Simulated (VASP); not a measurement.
Input:

```
CELL_PARAMETERS angstrom
      1.48574    -2.57337     0.00000
      1.48574     2.57337     0.00000
      0.00000     0.00000     3.24008
ATOMIC_POSITIONS crystal
  Al 0.00000 0.00000 0.00000
  B  0.33333 0.66667 0.50000
  B  0.66667 0.33333 0.50000
```

All values below come from LDA (Ceperley-Alder, Perdew-Zunger), VASP's LDA PAW potentials (set 64) (plane waves; VASP 6.6.1). Numerical set-up: 620 eV cut-off, 12×12×9 Γ-centred mesh, first-order Methfessel-Paxton smearing of 0.10 eV, potentials Al B.

Question: What does the run give for the energy per atom (σ→0), band gap (on the k-mesh) with the smallest direct gap where there is one?

Answer: 
| Property | Result |
|---|---|
| band gap (on the k-mesh) | none (metal, semimetal or under 0.01 eV) |
| energy per atom (σ→0) | -6.449 eV/atom |

The compound is AlB2 in the AlB2 type structure. It was relaxed first. The electron count is odd and the run is not spin-polarised, which forces a metal.
